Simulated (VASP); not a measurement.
# Settings for GeCH₆: free-energy profile by umbrella sampling

GeCH₆, molecule in box, 8 atoms in the cell. PBE, umbrella sampling on a machine-learned force field; PAW potentials C, Ge, H (PBE set). VASP 6.6.1.

Wanted: free-energy barrier within 0.01 eV; standard error within 0.01 eV.

Temperature (K): 300; Force field (from an earlier run): trained on the fly.

Free-energy barrier: along torsion H3-C1-Ge2-H6.

The series start from Relative spring stiffness: 3; Windows: 19; Time per window (ps): 10. Each series keeps the choices made before it, and each single choice may use up half of a tolerance. Times cover all steps of a run.

## Relative spring stiffness

| Relative spring stiffness | Free-energy barrier (eV) | Standard error (eV) | Time (s) |
|---|---|---|---|
| 1 | 0.047 | 0.003 | 181 |
| 3 | 0.045 | 0.003 | 178 |
| 8 (reference) | 0.044 | 0.004 | 175 |

Chosen: 1, the loosest value from which every tighter one stays within half of the tolerance.

## Windows

| Windows | Free-energy barrier (eV) | Standard error (eV) |
|---|---|---|
| 7 | 0.042 | 0.004 |
| 13 | 0.043 | 0.001 |
| 19 | 0.047 | 0.003 |
| 25 (reference) | 0.045 | 0.005 |

Chosen: 7.

## Time per window (ps)

| Time per window (ps) | Free-energy barrier (eV) | Standard error (eV) | Time (s) |
|---|---|---|---|
| 1 | 0.066 | 0.004 | 14 |
| 3 | 0.066 | 0.016 | 28 |
| 10 | 0.042 | 0.004 | 61 |
| 30 (reference) | 0.048 | 0.004 | 202 |

Chosen: 30; the next looser run is off by more than half of the tolerance, so convergence isn't shown beyond this value.

## All choices together

| Input | Free-energy barrier (eV) | Standard error (eV) | Time (s) |
|---|---|---|---|
| five windows (naive) | 0.056 | 0.011 | 46 |
| chosen settings | 0.048 | 0.004 | 202 |
| reference settings throughout | 0.043 | 0.001 | 647 |

The chosen settings stay within the tolerance of the reference run, but the reference itself isn't shown to be converged in: Time per window (ps).

## The input

INCAR.step1:
```
PREC = Normal ; ENCUT = 400
ISYM = 0 ; ISMEAR = 0
SIGMA = 0.05 ; LWAVE = False
LCHARG = False ; ML_LMLFF = True
ML_MODE = run ; NWRITE = 0
IBRION = 0 ; ISIF = 2
TEBEG = 300 ; POTIM = 0.7
RANDOM_SEED = 719727 0 0 ; MDALGO = 1
ANDERSEN_PROB = 0.014 ; SPRING_K = 0.27
SPRING_R0 = -1.20368 ; NSW = 42860
ML_OUTBLOCK = 10
```

INCAR.step2, as INCAR.step1 but for:
```
- RANDOM_SEED = 719727 0 0
- SPRING_R0 = -1.20368
+ RANDOM_SEED = 33776 0 0
+ SPRING_R0 = -0.80225
```

INCAR.step3 to INCAR.step7 change the same tags again: RANDOM_SEED = 157099 0 0, 471403 0 0, 187326 0 0, 606923 0 0, 465465 0 0; SPRING_R0 = -0.40083, 6E-4, 0.40202, 0.80345, 1.20487.

KPOINTS:
```
k-points
0
Gamma
  1 1 1
```

ICONST:
```
T 3 1 2 6 8
T 3 1 2 6 7
```

POSCAR.step1:
```
GeH6C
   1.00000000000000
     9.5000000000000000    0.0000000000000000    0.0000000000000000
     0.0000000000000000    8.5000000000000000    0.0000000000000000
     0.0000000000000000    0.0000000000000000    9.5000000000000000
  C               Ge              H
     1     1     6
Direct
  0.5269085302    0.6548223248    0.4418678168
  0.4968749394    0.4640608930    0.5749639276
  0.4626683604    0.6206572225    0.3489382921
  0.4844788658    0.7540185634    0.4976911020
  0.6371512931    0.6727737286    0.4391778450
  0.3421706017    0.4594465393    0.6302032536
  0.6001597988    0.4419077296    0.7021150178
  0.5196053667    0.3161053549    0.4738154323
```

POSCAR.step2:
```
GeH6C
   1.00000000000000
     9.5000000000000000    0.0000000000000000    0.0000000000000000
     0.0000000000000000    8.5000000000000000    0.0000000000000000
     0.0000000000000000    0.0000000000000000    9.5000000000000000
  C               Ge              H
     1     1     6
Direct
  0.5091551300    0.6607325600    0.4531953300
  0.4996797800    0.4621778700    0.5729632000
  0.4076683800    0.7205212600    0.4158778300
  0.5658747100    0.7427617400    0.5270012400
  0.5677568000    0.6281059700    0.3620959200
  0.3933632900    0.4628125100    0.6988466600
  0.6469865000    0.4468207200    0.6428216300
  0.4741609000    0.3296255900    0.4545161300
```

POSCAR.step3:
```
GeH6C
   1.00000000000000
     9.5000000000000000    0.0000000000000000    0.0000000000000000
     0.0000000000000000    8.5000000000000000    0.0000000000000000
     0.0000000000000000    0.0000000000000000    9.5000000000000000
  C               Ge              H
     1     1     6
Direct
  0.4080636200    0.6490234000    0.4942213900
  0.5197360100    0.4642892600    0.5648802600
  0.4575225800    0.7557105500    0.5285259300
  0.3972039500    0.6437600500    0.3824372100
  0.3013505000    0.6697838400    0.5399741700
  0.6788981200    0.5236694500    0.5948309800
  0.5062901800    0.3457805500    0.4470082000
  0.4724725000    0.3792736300    0.7025206700
```

POSCAR.step4:
```
GeH6C
   1.00000000000000
     9.5000000000000000    0.0000000000000000    0.0000000000000000
     0.0000000000000000    8.5000000000000000    0.0000000000000000
     0.0000000000000000    0.0000000000000000    9.5000000000000000
  C               Ge              H
     1     1     6
Direct
  0.3607889300    0.5013854400    0.4471865800
  0.5288846200    0.4932432500    0.5738937800
  0.3667177600    0.5844506000    0.3569406600
  0.3434688700    0.3825689800    0.4008512600
  0.2663624900    0.5343138900    0.5119325100
  0.6565802500    0.6095109700    0.5309820800
  0.6076188400    0.3425233000    0.5793656200
  0.4765256000    0.5355412400    0.7256885100
```

POSCAR.step5:
```
GeH6C
   1.00000000000000
     9.5000000000000000    0.0000000000000000    0.0000000000000000
     0.0000000000000000    8.5000000000000000    0.0000000000000000
     0.0000000000000000    0.0000000000000000    9.5000000000000000
  C               Ge              H
     1     1     6
Direct
  0.3381697500    0.4638444600    0.4952842100
  0.5330266400    0.5004187300    0.5644704700
  0.2782354800    0.5615482000    0.5344021900
  0.3470351400    0.4631141700    0.3820061400
  0.2864261100    0.3542302500    0.5432425100
  0.5422892300    0.6070392800    0.6953815800
  0.6398805900    0.5949735700    0.4585244200
  0.5943345700    0.3378962200    0.5987297200
```

POSCAR.step6:
```
GeH6C
   1.00000000000000
     9.5000000000000000    0.0000000000000000    0.0000000000000000
     0.0000000000000000    8.5000000000000000    0.0000000000000000
     0.0000000000000000    0.0000000000000000    9.5000000000000000
  C               Ge              H
     1     1     6
Direct
  0.3863707300    0.3593464600    0.5223925900
  0.5241067700    0.5212349500    0.5589412300
  0.3011063500    0.3827154600    0.4365717900
  0.4397849200    0.2502079300    0.4925469200
  0.3332246400    0.3412067800    0.6250824500
  0.4487170100    0.6858916700    0.5713267200
  0.6364796400    0.5220000500    0.4470575900
  0.5976183200    0.4804398200    0.7155804400
```

POSCAR.step7:
```
GeH6C
   1.00000000000000
     9.5000000000000000    0.0000000000000000    0.0000000000000000
     0.0000000000000000    8.5000000000000000    0.0000000000000000
     0.0000000000000000    0.0000000000000000    9.5000000000000000
  C               Ge              H
     1     1     6
Direct
  0.3947254100    0.5139176900    0.4186790700
  0.5225758300    0.4914171100    0.5798642100
  0.4617264000    0.5552092700    0.3263035700
  0.3472466600    0.3910849100    0.3877501700
  0.3177530600    0.6015746900    0.4362529500
  0.5911281600    0.6394777300    0.6507001800
  0.6283938900    0.3773983100    0.5234271400
  0.4214955100    0.4062348600    0.6902174900
```

Commands (each step's output is kept before the next begins):
```
cat potpaw_PBE.64/C/POTCAR potpaw_PBE.64/Ge/POTCAR potpaw_PBE.64/H/POTCAR > POTCAR
cp ../ML_FF ML_FF
# POSCAR: frame 0 of ../XDATCAR.path
cp INCAR.step1 INCAR
cp POSCAR.step1 POSCAR
mpirun -np 4 vasp_gam > vasp.out
# POSCAR: frame 60 of ../XDATCAR.path
cp INCAR.step2 INCAR
cp POSCAR.step2 POSCAR
mpirun -np 4 vasp_gam > vasp.out
# POSCAR: frame 120 of ../XDATCAR.path
cp INCAR.step3 INCAR
cp POSCAR.step3 POSCAR
mpirun -np 4 vasp_gam > vasp.out
# POSCAR: frame 180 of ../XDATCAR.path
cp INCAR.step4 INCAR
cp POSCAR.step4 POSCAR
mpirun -np 4 vasp_gam > vasp.out
# POSCAR: frame 240 of ../XDATCAR.path
cp INCAR.step5 INCAR
cp POSCAR.step5 POSCAR
mpirun -np 4 vasp_gam > vasp.out
# POSCAR: frame 300 of ../XDATCAR.path
cp INCAR.step6 INCAR
cp POSCAR.step6 POSCAR
mpirun -np 4 vasp_gam > vasp.out
# POSCAR: frame 360 of ../XDATCAR.path
cp INCAR.step7 INCAR
cp POSCAR.step7 POSCAR
mpirun -np 4 vasp_gam > vasp.out
```

Limits: ML_FF is the force field of an earlier training run on this subject; XDATCAR.path is a slow pass along the coordinate on that force field; the nuclei move classically; forces come from a force field fitted to DFT on this subject alone.

The chosen input took VASP 6.6.1 202 s on 4 cores (Intel Xeon 6975P-C (Granite Rapids)), a shared host.
